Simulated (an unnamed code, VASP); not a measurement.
## Cross-check of Zr2MoCSeSO2 between VASP and the unnamed code

Aim: how closely do two programs agree when they are given the same cell, functional and k mesh? Of the first pair: The structure shown is the start of the unnamed-code relaxation below; VASP solves that cell, so the two are compared at the walk's first step.

Calculated with the unnamed code; plane waves, with VASP 6.6.1 beside it; PBE with D3(BJ).

### Step 1. Set-up

The cell holds 8 atoms: 1 Mo, 1 S, 1 Se, 1 C, 2 Zr and 2 O. Its edges and angles: a = 3.281 Å, b = 3.281 Å, c = 48.400 Å, α = 90.0°, β = 90.0°, γ = 120.0°. Vacuum lies along c.

### Step 2. The unnamed code: relaxation, PBE with D3(BJ)

The unnamed code runs on its PAW soft_1 files.

The two programs are compared at the cell with which this relaxation starts, whose forces are those of its first step.

Input file input.yaml:

```yaml
crystal:
  lattice:
    - [3.28125, 0.0, 0.0]
    - [-1.640625, 2.8416458562, 0.0]
    - [0.0, 0.0, 48.4]
  atoms:
    - { symbol: Mo, position: [0.3333333333, 0.6666666667, 0.4240702479] }
    - { symbol: S, position: [0.6666666667, 0.3333333333, 0.4575413223] }
    - { symbol: Se, position: [0.6666666667, 0.3333333333, 0.3905991736] }
    - { symbol: C, position: [0.0, 0.0, 0.5629132231] }
    - { symbol: Zr, position: [0.3333333333, 0.6666666667, 0.5897727273] }
    - { symbol: Zr, position: [0.6666666667, 0.3333333333, 0.536053719] }
    - { symbol: O, position: [0.6666666667, 0.3333333333, 0.6094008264] }
    - { symbol: O, position: [0.3333333333, 0.6666666667, 0.5164256198] }
  periodic: [true, true, false]
kpoints:
  mp_grid: { grid: [9, 9, 1] }
hamiltonian:
  xc: pbe
  dispersion: d3bj
  pseudopotentials: { kind: paw, paw: { folder: soft_1 } }
scf:
  occupations: { method: fermi_dirac, width: 0.02 }
relax:
  f_tol: 0.01
  max_steps: 100
  cell: {}
```

Run with:

```
$ dft run input.yaml --threads 4 --pin off --max-ram 17510MiB --backend cpu --events-out ev --progress --plain --runs-dir out
```

Numbers of over 12 decimals in the logs are rounded to 6 here.

Output:

```text
Engine: dft, aarch64-unknown-linux-gnu
Pseudopotentials: kind: paw
Pseudopotential: Mo, paw, valence charge 14, recommended cutoff 420 eV (normal), soft_1/Mo.paw
Pseudopotential: S, paw, valence charge 6, recommended cutoff 420 eV (normal), soft_1/S.paw
Pseudopotential: Se, paw, valence charge 16, recommended cutoff 420 eV (normal), soft_1/Se.paw
Pseudopotential: C, paw, valence charge 4, recommended cutoff 420 eV (normal), soft_1/C.paw
Pseudopotential: Zr, paw, valence charge 12, recommended cutoff 420 eV (normal), soft_1/Zr.paw
Pseudopotential: O, paw, valence charge 6, recommended cutoff 420 eV (normal), soft_1/O.paw
Functional definition: PBE
  parameter kappa = 0.804
  parameter beta = 0.066725
  exchange = pbe_x(kappa = kappa, mu = beta*pi^2/3)
  correlation = pbe_c(beta = beta)
Crystal: 8 atoms, lattice volume = 451.289 Å³
Basis set: ecut = 420 eV, 9017 PW (Γ), exchange–correlation on 48×48×648 points (8 copies of the dense FFT grid, shifted against one another)
Bands: 46, of which v1, the nominal top of the filled ones, is band 38 counted from 1 (37 counted from 0)
Symmetry: 6 space group operations
Space group: P3m1 (ITA 156), of the structure as read, at distance tolerance 7.7e-5 Å
k-points: 12 of 81 (time reversal used)
Non-local potential: Mo, projectors of the file, l = 0: 3, l = 1: 2, l = 2: 2, l = 3: 1
Non-local potential: S, projectors of the file, l = 0: 2, l = 1: 2, l = 2: 1
Non-local potential: Se, projectors of the file, l = 0: 2, l = 1: 2, l = 2: 3, l = 3: 1
Non-local potential: C, projectors of the file, l = 0: 2, l = 1: 2, l = 2: 1
Non-local potential: Zr, projectors of the file, l = 0: 3, l = 1: 2, l = 2: 2, l = 3: 1
Non-local potential: O, projectors of the file, l = 0: 2, l = 1: 2, l = 2: 1
PAW form: soft (Blöchl's): semilocal exchange-correlation on the pseudo side does not see the compensation charge
PAW one-centre angular grid: Mo, 590 points (default); XC on 64 Gauss nodes
PAW one-centre angular grid: S, 110 points (default); XC on 64 Gauss nodes
PAW one-centre angular grid: Se, 590 points (default); XC on 64 Gauss nodes
PAW one-centre angular grid: C, 110 points (default); XC on 64 Gauss nodes
PAW one-centre angular grid: Zr, 590 points (default); XC on 64 Gauss nodes
PAW one-centre angular grid: O, 110 points (default); XC on 64 Gauss nodes
Initial density: superposition of atomic densities (neutral atoms: chi_scale 0, normalization atom)
Initial wavefunctions: pseudopotential atomic-orbital guess
Functional: x = pbe(κ = 0.804, μ = 0.219515), c = pbe(β = 0.066725)
SCF iter   1: F=—  HF=-21101.453147 eV  |F-HF|=—  |Δ(HF+E_count)|=         —  Δρ=8.23e-2  dr2=2.73e2  ethr=3.10e-3  ⟨swp⟩=12.6  Hψ=3671  notcnv=0
preconditioner: auto → LDOS  [insulator: Δε(μ)=0.129 eV  Ē_g=8.653 eV  σ=0.020 eV  W_gap=0.52  n_scr=30 (ndim 8)  ℏωp=10.8 eV  f_vac=0.705  D(μ)=2.02/eV (n_scr^D=12)  ε∞_Penn≈2.6  β→1.0]
SCF iter   2: F=—  HF=-23065.274537 eV  |F-HF|=—  |Δ(HF+E_count)|=    1.96e3  Δρ=5.22e-1  dr2=1.45e5  ethr=3.10e-3  ⟨swp⟩=33.8  Hψ=16008  notcnv=0  defer=64  recentre
SCF iter   3: F=—  HF=-21096.245739 eV  |F-HF|=—  |Δ(HF+E_count)|=    1.97e3  Δρ=5.99e-2  dr2=5.92e1  ethr=3.10e-3  ⟨swp⟩=27.7  Hψ=13666  notcnv=0  defer=49
SCF iter   4: F=—  HF=-21094.408336 eV  |F-HF|=—  |Δ(HF+E_count)|=    1.84e0  Δρ=4.75e-2  dr2=2.06e1  ethr=3.10e-3  ⟨swp⟩=7.6  Hψ=1505  notcnv=0  defer=31
SCF iter   5: F=—  HF=-21142.650333 eV  |F-HF|=—  |Δ(HF+E_count)|=    4.82e1  Δρ=9.32e-2  dr2=1.23e4  ethr=3.10e-3  ⟨swp⟩=19.8  Hψ=6499  notcnv=1  defer=30  recentre
SCF iter   6: F=—  HF=-21103.159825 eV  |F-HF|=—  |Δ(HF+E_count)|=    3.95e1  Δρ=5.35e-2  dr2=1.45e3  ethr=3.10e-3  ⟨swp⟩=7.8  Hψ=1296  notcnv=0  defer=21
SCF iter   7: F=—  HF=-21110.958946 eV  |F-HF|=—  |Δ(HF+E_count)|=    7.80e0  Δρ=6.59e-2  dr2=3.87e3  ethr=3.10e-3  ⟨swp⟩=8.8  Hψ=1947  notcnv=0  defer=22  recentre
SCF iter   8: F=—  HF=-21093.039247 eV  |F-HF|=—  |Δ(HF+E_count)|=    1.79e1  Δρ=2.82e-2  dr2=1.90e2  ethr=3.10e-3  ⟨swp⟩=9.9  Hψ=1691  notcnv=0  defer=29
SCF iter   9: F=—  HF=-21091.256197 eV  |F-HF|=—  |Δ(HF+E_count)|=    1.78e0  Δρ=7.63e-3  dr2=4.82e-1  ethr=3.10e-3  ⟨swp⟩=8.7  Hψ=1624  notcnv=0  defer=29
SCF iter  10: F=—  HF=-21091.320120 eV  |F-HF|=—  |Δ(HF+E_count)|=   6.39e-2  Δρ=6.43e-3  dr2=5.17e-1  ethr=6.35e-4  ⟨swp⟩=7.1  Hψ=1414  notcnv=0  defer=29
SCF iter  11: F=—  HF=-21091.461620 eV  |F-HF|=—  |Δ(HF+E_count)|=   1.41e-1  Δρ=4.12e-3  dr2=6.08e0  ethr=6.35e-4  ⟨swp⟩=5.7  Hψ=1137  notcnv=0  defer=29  recentre
SCF iter  12: F=—  HF=-21091.453114 eV  |F-HF|=—  |Δ(HF+E_count)|=   8.51e-3  Δρ=3.49e-3  dr2=9.09e0  ethr=6.35e-4  ⟨swp⟩=6.0  Hψ=897  notcnv=0  defer=29
SCF iter  13: F=—  HF=-21091.300694 eV  |F-HF|=—  |Δ(HF+E_count)|=   1.52e-1  Δρ=1.40e-3  dr2=1.39e-1  ethr=6.35e-4  ⟨swp⟩=4.3  Hψ=739  notcnv=0  defer=24
[...]
SCF iter   1: F=—  HF=-21091.544189 eV  |F-HF|=—  |Δ(HF+E_count)|=         —  Δρ=5.27e-4  dr2=1.33e-3  ethr=1.73e-6  ⟨swp⟩=3.5  Hψ=3207  notcnv=0  defer=1
preconditioner: auto → Resta (q_TF=auto, 2.029 Å⁻¹)  ε∞=2.7  [insulator: Δε(μ)=0.600 eV  Ē_g=8.640 eV  σ=0.020 eV  W_gap=1.00  n_scr=30 (ndim 8)  ℏωp=11.4 eV  f_vac=0.715  D(μ)=0.00/eV (n_scr^D=0)  ε∞_Penn≈2.7  vacuum switching on, ρ_ref=5.4e-3 e/Å³]
SCF iter   2: F=—  HF=-21091.544038 eV  |F-HF|=—  |Δ(HF+E_count)|=   1.51e-4  Δρ=2.60e-4  dr2=9.34e-4  ethr=1.73e-6  ⟨swp⟩=3.2  Hψ=853  notcnv=0  defer=1
SCF iter   3: F=—  HF=-21091.543998 eV  |F-HF|=—  |Δ(HF+E_count)|=   4.00e-5  Δρ=2.23e-4  dr2=6.89e-4  ethr=1.23e-6  ⟨swp⟩=3.6  Hψ=887  notcnv=0  defer=1
SCF iter   4: F=—  HF=-21091.543940 eV  |F-HF|=—  |Δ(HF+E_count)|=   5.78e-5  Δρ=5.01e-5  dr2=1.04e-5  ethr=9.06e-7  ⟨swp⟩=2.6  Hψ=754  notcnv=0
SCF iter   5: F=—  HF=-21091.543928 eV  |F-HF|=—  |Δ(HF+E_count)|=   1.18e-5  Δρ=3.73e-5  dr2=1.15e-5  ethr=1.37e-8  ⟨swp⟩=3.4  Hψ=1242  notcnv=0
SCF iter   6: F=—  HF=-21091.543927 eV  |F-HF|=—  |Δ(HF+E_count)|=   8.74e-7  Δρ=1.28e-5  dr2=1.28e-6  ethr=1.37e-8  ⟨swp⟩=2.9  Hψ=859  notcnv=0
SCF iter   7: F=—  HF=-21091.543927 eV  |F-HF|=—  |Δ(HF+E_count)|=   2.35e-8  Δρ=5.42e-6  dr2=3.11e-7  ethr=1.68e-9  ⟨swp⟩=3.1  Hψ=1051  notcnv=0
SCF iter   8: F=-21091.543927 eV  HF=-21091.543927 eV  |F-HF|=1.36e-8  |Δ(HF+E_count)|=   8.63e-9  Δρ=2.61e-6  dr2=2.75e-8  ethr=2.61e-10  ⟨swp⟩=6.8  Hψ=2345  notcnv=0
SCF 6 converged in 8 iterations: F = -21091.543927 eV  dr2 = 2.75e-8
relax step   6: F+E_penalty+E_count = -21091.54392732 eV  Δ(F+E_penalty+E_count) = -1.997e-4 eV  max|allowed force component| = 1.156e-2 eV/Å  Δτ_max = 0.0103 Å  P = -0.071 N/m  Ω = 448.771 Å³  energy of the carried Pulay correction = +6.385e-4 eV  fix = [c, alpha, beta]  reactions: c -0.000 N/m  (8 SCF iters, dr2 threshold 1.98e-7 eV, accepted)
[...]
relax step   7: F+E_penalty+E_count = -21091.54395532 eV  Δ(F+E_penalty+E_count) = -2.800e-5 eV  max|allowed force component| = 1.250e-3 eV/Å  Δτ_max = 0.0018 Å  P = +0.004 N/m  Ω = 448.716 Å³  energy of the carried Pulay correction = +6.524e-4 eV  fix = [c, alpha, beta]  reactions: c +0.000 N/m  (8 SCF iters, dr2 threshold 8.36e-9 eV, accepted)
[...]
relax step   8: F+E_penalty+E_count = -21091.54330970 eV  Δ(F+E_penalty+E_count) = +6.456e-4 eV  max|allowed force component| = 1.346e-3 eV/Å  Δτ_max = 0.0000 Å  P = -0.013 N/m  Ω = 448.716 Å³  fix = [c, alpha, beta]  reactions: c -0.000 N/m  stress off target by 1.26e-2 N/m on what of the cell is left free  SCF on the basis re-selected at this cell (its energy is not comparable with the rows above)  (8 SCF iters)
basis re-selected at this cell: Δ(F+E_penalty+E_count) = +6.456e-4 eV, ΔP = -0.017 N/m vs the last step (what re-selecting the basis moved, of the pressure what is left beyond the Pulay correction that the steps carried, after the strain that the cell walked since its last selection, with what the two solves' SCF thresholds leave and, on support functions, any second-order correction that the steps lacked; it is no m [...]
SCF converged after 8 iterations
Free energy (F): -21091.543310 eV
Harris-Foulkes:  -21091.543310 eV  (|F-HF|=8.73e-11)
Internal energy: -21091.543310 eV  (E = F + TS)
E sigma→0 (E₀):  -21091.543310 eV
Entropy (-TS):   -0.000000 eV (-0.000 meV/atom)
Fermi energy:    -4.631460 eV
--- Per-component energies (eV) ---
  E_band       = -1969.906424
  E_kinetic    = 1697.383373
  E_local      = -441684.209520  (includes V_loc(G=0)·N_el)
  E_nonlocal   = 101.281068
  E_hartree    = 219778.864574
  E_xc         = -853.674372
  E_vxc        = -1004.076124  (∫ρ·V_xc dr)
  E_paw        = -12301.702074  (= ΣΔE_a)
  E_vpaw       = -638.015505  (= ΣTr[D̂ρ^β])
  E_aug_tail   = 0.001176  (compensation charges beyond the density's cutoff)
  E_ewald      = 212172.897793
  E_disp       = -2.385328  (pairwise vdW)
  E_smearing   = -0.000000  (= −TS)
  E_closure    = 0.000000  (closes the sum)
  Σ components = -21091.543310   (vs F -21091.543310, Δ=0.00e0)
--- Forces (eV/Å), atoms counted from 1 ---
  atom   1  Mo    -0.00000000     0.00000000    -0.00000532
  atom   2  S      0.00000000    -0.00000000     0.00003466
  atom   3  Se     0.00000000    -0.00000000     0.00027418
  atom   4  C     -0.00000000     0.00000000     0.00116166
  atom   5  Zr    -0.00000000    -0.00000000    -0.00071559
  atom   6  Zr     0.00000000     0.00000000    -0.00134622
  atom   7  O      0.00000000     0.00000000     0.00009419
  atom   8  O     -0.00000000     0.00000000     0.00050148
  max |Σ_I F_I| component: 9.68e-7 eV/Å
--- 2D stress c σ (N/m, compression-positive) ---
       -0.012620      -0.000000      -0.000000
        0.000000      -0.012620      -0.000000
       -0.000000      -0.000000      -0.000000
  P = ½ c Tr σ = -0.0126 N/m
--- Relaxed structure (7 steps of the walk, 7 accepted, 1 SCFs on fresh bases) ---
  F+E_penalty+E_count = -21091.54330970 eV   max|allowed force component| = 1.346e-3 eV/Å   (the final SCF, on the basis selected at the relaxed cell)
  cell:  # Å, volume = 448.7160 Å³
    - [3.271883, 0.0, 0]
    - [-1.635942, 2.833534, 0]
    - [0, 0, 48.4]
  atoms:
    - { symbol: Mo, position: [0.333333, 0.666667, 0.427634] }
    - { symbol: S, position: [0.666667, 0.333333, 0.458814] }
    - { symbol: Se, position: [0.666667, 0.333333, 0.392729] }
    - { symbol: C, position: [-2.780431977828858e-17, -2.0816681711724545e-17, 0.561471] }
    - { symbol: Zr, position: [0.333333, 0.666667, 0.590315] }
    - { symbol: Zr, position: [0.666667, 0.333333, 0.532614] }
    - { symbol: O, position: [0.666667, 0.333333, 0.609618] }
    - { symbol: O, position: [0.333333, 0.666667, 0.513581] }
```

It took 85 s on 4 threads of Arm Neoverse V1, shared host; peak memory 0.9 GiB.

In the SCF lines HF is the Harris–Foulkes energy and dr2 the Hartree energy of the density residual, in eV; the loop may stop once dr2 is under the threshold and the program's other checks hold. Hψ counts applications of the Hamiltonian.

[end of part 1 of 2]

[Lines on the potential files, build, host, timing and source positions are cut from VASP's logs without a mark.]

[Logs are printed without paths, hosts, clocks, repeated set-up lines and the standing remarks that a program may print on its own settings, such as how far it seeks lower states.]

[Hosts, paths, dates, database ids (printed as entryN), source tags and the programs' standing remarks are cut or masked in the printed files.]

[VASP runs that did not converge can be left out without a line of their own.]
